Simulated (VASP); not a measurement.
# ZrGa3 (I4/mmm) in VASP: single point with PBEsol+U

Aim: the single point of ZrGa3 with PBEsol+U.

Program: VASP 6.6.1. These are calculated values, not measurements. Logs are shortened: lines on timing, memory, paths and dates and some standing lists are left out, and cuts for length are marked.

## Step 1: The cell of the first run

The structure is tetragonal, space group I4/mmm (No. 139). Conventional cell: a = 3.864 Å, b = 3.864 Å, c = 9.029 Å, α = 90.00°, β = 90.00°, γ = 90.00°. Within 3.6 Å of Zr (site symmetry 4/mmm) lie 12 Ga at 2.73 to 2.97 Å. Within 3.6 Å of Ga (site symmetry 4/mmm) lie 4 Zr at 2.73 Å and 8 Ga at 2.97 Å. Within 3.6 Å of Ga (site symmetry -4m2) lie 8 Ga at 2.73 to 2.97 Å and 4 Zr at 2.97 Å.

## Step 2: Single point, PBEsol+U

File INCAR:

```
SYSTEM = ZrGa3
PREC = Accurate
ENCUT = 520
EDIFF = 1E-6
ISMEAR = -1
SIGMA = 0.05
LREAL = .FALSE.
LASPH = .TRUE.
NELM = 150
ALGO = Normal
ISIF = 2
LWAVE = .FALSE.
LCHARG = .FALSE.
LMAXMIX = 4
LDAU = .TRUE.
LDAUTYPE = 2
LDAUL = 2 -1
LDAUU = 8 0
LDAUJ = 0 0
LDAUPRINT = 1
GGA = PS
NBANDS = 34
```

File KPOINTS:

```
regular mesh
0
G
  13 13 13
  0 0 0
```

File POSCAR:

```
ZrGa3
1.0
   -1.9317955445      1.9317955445      4.5144595964
    1.9317955445     -1.9317955445      4.5144595964
    1.9317955445      1.9317955445     -4.5144595964
Zr Ga
1 3
Direct
    0.0000000000      0.0000000000      0.0000000000
    0.5000000000      0.5000000000      0.0000000000
    0.7500000000      0.2500000000      0.5000000000
    0.2500000000      0.7500000000      0.5000000000
```

Potentials or basis: VASP PAW PBE potentials, release 64 (Zr_sv, Ga_d).

Launch:

```
> cat potpaw_PBE.64/Zr_sv/POTCAR potpaw_PBE.64/Ga_d/POTCAR > POTCAR
> mpirun -np 1 vasp_std > vasp.out
```

OUTCAR:

```text
SYSTEM = ZrGa3
   PREC = Accurate
   ENCUT = 520
   EDIFF = 1E-6
   ISMEAR = -1
   LREAL = .FALSE.
   LASPH = .TRUE.
   NELM = 150
   ISIF = 2
   GGA = PS

 ion  position               nearest neighbor table
   1  0.000  0.000  0.000-   2 2.73   2 2.73   2 2.73   2 2.73   4 2.97   3 2.97   4 2.97   4 2.97
                             3 2.97   3 2.97   4 2.97   3 2.97
   2  0.500  0.500  0.000-   1 2.73   1 2.73   1 2.73   1 2.73
   3  0.750  0.250  0.500-   4 2.73   4 2.73   4 2.73   4 2.73   1 2.97   1 2.97   1 2.97   1 2.97

   4  0.250  0.750  0.500-   3 2.73   3 2.73   3 2.73   3 2.73   1 2.97   1 2.97   1 2.97   1 2.97

  LATTYP: Found a body centered tetragonal cell.
 ALAT       =     3.8635910890
 C/A-ratio  =     2.3369241167

  Lattice vectors:

 A1 = (  -1.9317955445,   1.9317955445,   4.5144595964)
 A2 = (   1.9317955445,  -1.9317955445,   4.5144595964)
 A3 = (   1.9317955445,   1.9317955445,  -4.5144595964)

Analysis of symmetry for initial positions (statically):
=====================================================================
 Subroutine PRICEL returns:
 Original cell was already a primitive cell.

 Routine SETGRP: Setting up the symmetry group for a
 body centered tetragonal supercell.

 Subroutine GETGRP returns: Found 16 space group operations
 (whereof 16 operations were pure point group operations)
 out of a pool of 16 trial point group operations.

The static configuration has the point symmetry D_4h.

Analysis of symmetry for dynamics (positions and initial velocities):
=====================================================================
 Subroutine PRICEL returns:
 Original cell was already a primitive cell.

 Routine SETGRP: Setting up the symmetry group for a
 body centered tetragonal supercell.

 Subroutine GETGRP returns: Found 16 space group operations
 (whereof 16 operations were pure point group operations)
 out of a pool of 16 trial point group operations.

The dynamic configuration has the point symmetry D_4h.

 Subroutine INISYM returns: Found 16 space group operations
 (whereof 16 operations are pure point group operations),
 and found     1 'primitive' translations

----------------------------------------------------------------------------------------

                                     Primitive cell

  volume of cell :      67.3889

  direct lattice vectors                    reciprocal lattice vectors
    -1.931795544  1.931795544  4.514459596     0.000000000  0.258826562  0.110755228
     1.931795544 -1.931795544  4.514459596     0.258826562  0.000000000  0.110755228
     1.931795544  1.931795544 -4.514459596     0.258826562  0.258826562  0.000000000

  length of vectors
     5.276742698  5.276742698  5.276742698     0.281527814  0.281527814  0.366036035

  position of ions in fractional coordinates (direct lattice)
     0.000000000  0.000000000  0.000000000
     0.500000000  0.500000000  0.000000000
     0.750000000  0.250000000  0.500000000
     0.250000000  0.750000000  0.500000000

  ion indices of the primitive-cell ions
   primitive index   ion index
                 1           1
                 2           2
                 3           3
                 4           4

----------------------------------------------------------------------------------------

 KPOINTS: regular mesh

Automatic generation of k-mesh.
[... 49 lines left out ...]
   number of dos      NEDOS =    301   number of ions     NIONS =      4
   total plane-waves  NPLWV =  64000
   dimension x,y,z NGX =    40 NGY =   40 NGZ =   40
   dimension x,y,z NGXF=    80 NGYF=   80 NGZF=   80
   ions per type =               1   3
   NGX,Y,Z   is equivalent  to a cutoff of  12.60, 12.60, 12.60 a.u.
   NGXF,Y,Z  is equivalent  to a cutoff of  25.20, 25.20, 25.20 a.u.
 SYSTEM =  ZrGa3
   PREC   = accura    normal or accurate (medium, high low for compatibility)
   ISTART =      0    job   : 0-new  1-cont  2-samecut
   ICHARG =      2    charge: 1-file 2-atom 10-const
   ISPIN  =      1    spin polarized calculation?
   LNONCOLLINEAR =      F non collinear calculations
   LSORBIT =      F    spin-orbit coupling
   LASPH  =      T    aspherical Exc in radial PAW
   ENCUT  =  520.0 eV  38.22 Ry    6.18 a.u.   9.81  9.81  9.81*2*pi/ulx,y,z
   NELM   =    150;   NELMIN=  2; NELMDL= -5     # of ELM steps
   EDIFF  = 0.1E-05   stopping-criterion for ELM
   LREAL  =      F    real-space projection
   EDIFFG = 0.1E-04   stopping-criterion for IOM
   NSW    =      0    number of steps for IOM
   IBRION =     -1    ionic relax: 0-MD 1-quasi-New 2-CG
   NFREE  =      0    steps in history (QN), initial steepest desc. (CG)
   ISIF   =      2    stress and relaxation
   ISYM   =      2    0-nonsym 1-usesym 2-fastsym
   POTIM  = 0.5000    time-step for ionic-motion
   TEBEG  =    0.0;   TEEND  =   0.0 temperature during run
   PSTRESS=    0.0 pullay stress
   NELECT =      51.0000    total number of electrons
   NUPDOWN=      -1.0000    fix difference up-down
   EMIN   =  10.00;   EMAX   =-10.00  energy-range for DOS
   EFERMI =   0.00;   METHOD = LEGACY
   ISMEAR =    -1;   SIGMA  =   0.05  broadening in eV -4-tet -1-fermi 0-gaus
   EFERMI_NEDOS =   21; number of points for ismear=-14 and -15
   IALGO  =     38    algorithm
   IMIX   =      4    mixing-type and parameters
     AMIX     =   0.40;   BMIX     =  1.00
     AMIX_MAG =   1.60;   BMIX_MAG =  1.00
  volume/ion in A,a.u.               =      16.85       113.69
  Fermi-wavevector in a.u.,A,eV,Ry     =   1.491886  2.819255 30.282796  2.225723
  Thomas-Fermi vector in A             =   2.604484
   LORBIT       =      0    0 simple, 1 ext, 2 COOP (PROOUT), +10 PAW based schemes
 LDA+U is selected, type is set to LDAUTYPE =  2
   angular momentum for each species LDAUL =     2   -1
   U (eV)           for each species LDAUU =   8.0  0.0
   J (eV)           for each species LDAUJ =   0.0  0.0
   GGA     = PS    functional components
   LHFCALC =     F    Hartree Fock is set to
   AEXX    =    0.0000 exact exchange contribution
   IVDW    =     0    specifies the selected vdW correction
   LEPSILON=     F    determine dielectric tensor
   LRPA    =     F    only Hartree local field effects (RPA)
 non-spin polarized calculation
  energy-cutoff  :      520.00
  volume of cell :       67.39
 maximum number of plane-waves:      1831
   NGX = 19   NGY = 19   NGZ = 19

atom =   1  type =  1  l = 2

 onsite density matrix

spin component  1

  0.1883 -0.0000  0.0000 -0.0000 -0.0000
 -0.0000  0.1231  0.0000 -0.0000 -0.0000
  0.0000  0.0000  0.1555  0.0000 -0.0000
 -0.0000 -0.0000  0.0000  0.1231  0.0000
 -0.0000 -0.0000 -0.0000  0.0000  0.1026

spin component  2

  0.1883 -0.0000  0.0000 -0.0000 -0.0000
 -0.0000  0.1231  0.0000 -0.0000 -0.0000
  0.0000  0.0000  0.1555  0.0000 -0.0000
 -0.0000 -0.0000  0.0000  0.1231  0.0000
 -0.0000 -0.0000 -0.0000  0.0000  0.1026

 occupancies and eigenvectors

  o =  0.1026  v =  0.0000  0.0000  0.0000  0.0000  1.0000  0.0000  0.0000  0.0000  0.0000  0.0000      0.0000  0.0000  0.0000  0.0000  0.0000  0.0000  0.0000  0.0000  0.0000  0.0000
  o =  0.1026  v =  0.0000  0.0000  0.0000  0.0000  0.0000  0.0000  0.0000  0.0000  0.0000  1.0000      0.0000  0.0000  0.0000  0.0000  0.0000  0.0000  0.0000  0.0000  0.0000  0.0000
  o =  0.1231  v =  0.0000  0.0000  0.0000  0.0000  0.0000  0.0000  0.9980 -0.0000  0.0639 -0.0000      0.0000  0.0000  0.0000  0.0000  0.0000  0.0000  0.0000  0.0000  0.0000  0.0000
  o =  0.1231  v =  0.0000  0.9980 -0.0000  0.0639 -0.0000  0.0000  0.0000  0.0000  0.0000  0.0000      0.0000  0.0000  0.0000  0.0000  0.0000  0.0000  0.0000  0.0000  0.0000  0.0000
  o =  0.1231  v =  0.0000 -0.0639  0.0000  0.9980 -0.0000  0.0000  0.0000  0.0000  0.0000  0.0000      0.0000  0.0000  0.0000  0.0000  0.0000  0.0000  0.0000  0.0000  0.0000  0.0000
  o =  0.1231  v =  0.0000  0.0000  0.0000  0.0000  0.0000  0.0000 -0.0639  0.0000  0.9980 -0.0000      0.0000  0.0000  0.0000  0.0000  0.0000  0.0000  0.0000  0.0000  0.0000  0.0000
  o =  0.1555  v =  0.0000 -0.0000 -1.0000  0.0000  0.0000  0.0000  0.0000  0.0000  0.0000  0.0000      0.0000  0.0000  0.0000  0.0000  0.0000  0.0000  0.0000  0.0000  0.0000  0.0000
  o =  0.1555  v =  0.0000  0.0000  0.0000  0.0000  0.0000  0.0000 -0.0000 -1.0000  0.0000  0.0000      0.0000  0.0000  0.0000  0.0000  0.0000  0.0000  0.0000  0.0000  0.0000  0.0000
  o =  0.1883  v =  1.0000  0.0000  0.0000  0.0000  0.0000  0.0000  0.0000  0.0000  0.0000  0.0000      0.0000  0.0000  0.0000  0.0000  0.0000  0.0000  0.0000  0.0000  0.0000  0.0000
  o =  0.1883  v =  0.0000  0.0000  0.0000  0.0000  0.0000  1.0000  0.0000  0.0000  0.0000  0.0000      0.0000  0.0000  0.0000  0.0000  0.0000  0.0000  0.0000  0.0000  0.0000  0.0000

 number of electron      51.0000024 magnetization

 Free energy of the ion-electron system (eV)
  ---------------------------------------------------
  ext. energy  EPLUGINS =         0.00000000
  ---------------------------------------------------
  free energy    TOTEN  =       -15.94957379 eV

  energy without entropy =      -15.94176819  energy(sigma->0) =      -15.94567099

 E-fermi :   8.4106     XC(G=0): -12.0525

 val. band max:        8.4077418596   @ k =  -0.3077   0.4615   0.3077
 cond. band min:       8.4251437300   @ k =   0.3846   0.1538   0.0000
 fundamental gap:      0.0174018704
 Fermi energy:         8.4106070335

 k-point     1 :       0.0000    0.0000    0.0000
  band No.  band energies     occupation
      1     -42.1621      2.00000
      2     -20.1701      2.00000
      3     -20.1701      2.00000
      4     -20.1609      2.00000
      5      -6.5929      2.00000
      6      -6.4698      2.00000
[... 877 lines left out ...]
     33      14.9253      0.00000
     34      15.9319      0.00000

 [... further k-points ...]

------------------------ aborting loop because EDIFF is reached ----------------------------------------

  FORCE on cell =-STRESS in cart. coord.  units (eV):
  Direction    XX          YY          ZZ          XY          YZ          ZX
  --------------------------------------------------------------------------------------
  -------------------------------------------------------------------------------------
  Total        3.5242343      3.5242343      2.9657832      0.0000000     -0.0000000      0.0000000
  in kB       83.7890510     83.7890510     70.5118151      0.0000000     -0.0000000      0.0000000
  external PRESSURE =      79.3633057 kB  Pullay stress =       0.0000000 kB

 VOLUME and BASIS-vectors are now :
 -----------------------------------------------------------------------------
  energy-cutoff  :      520.00
  volume of cell :       67.39
      direct lattice vectors                 reciprocal lattice vectors
    -1.931795544  1.931795544  4.514459596     0.000000000  0.258826562  0.110755228
     1.931795544 -1.931795544  4.514459596     0.258826562  0.000000000  0.110755228
     1.931795544  1.931795544 -4.514459596     0.258826562  0.258826562  0.000000000

 POSITION                                       TOTAL-FORCE (eV/Angst)
 -----------------------------------------------------------------------------------
      0.00000      0.00000      0.00000        -0.000000      0.000000     -0.000000
      0.00000      0.00000      4.51446        -0.000000      0.000000     -0.000000
      0.00000      1.93180      2.25723         0.000000     -0.000000     -0.000000
      1.93180      0.00000      2.25723         0.000000      0.000000      0.000000
 -----------------------------------------------------------------------------------
    total drift:                               -0.000000     -0.000000      0.000000

  FREE ENERGIE OF THE ION-ELECTRON SYSTEM (eV)
  ---------------------------------------------------
  free  energy   TOTEN  =       -15.9495737929 eV

  energy  without entropy=      -15.9417681860  energy(sigma->0) =      -15.94567099
```

Run time: 13 min. Hardware: 1 thread of AMD EPYC 9755, shared host; peak memory 0.48 GiB.

Results:

- Free energy: -15.9496 eV
- Pressure: 7.9 GPa
- Band gap on the k mesh: zero (an odd number of electrons rules out a gap without spin polarisation)

Levels at points of the mesh, in eV from the Fermi level:
| k point | band 24 | band 25 | band 26 | band 27 | band 28 | band 29 |
| --- | --- | --- | --- | --- | --- | --- |
| (0.00, 0.00, 0.00) | -1.41 | -1.38 | -0.39 | 1.72 | 1.72 | 2.18 |

Eigenvalues of the final occupation matrices:
| site | spin | trace | eigenvalues |
| --- | --- | --- | --- |
| site 1 d | 1 | 0.69 | 0.10 0.12 0.12 0.16 0.19 |
| site 1 d | 2 | 0.69 | 0.10 0.12 0.12 0.16 0.19 |

Caveat: the cell stands under pressure; the PAW data sets were made with another functional, which shifts forces and pressure a little; U without spin polarisation on a metal has little footing; the U is typed as a test and isn't derived for this compound.
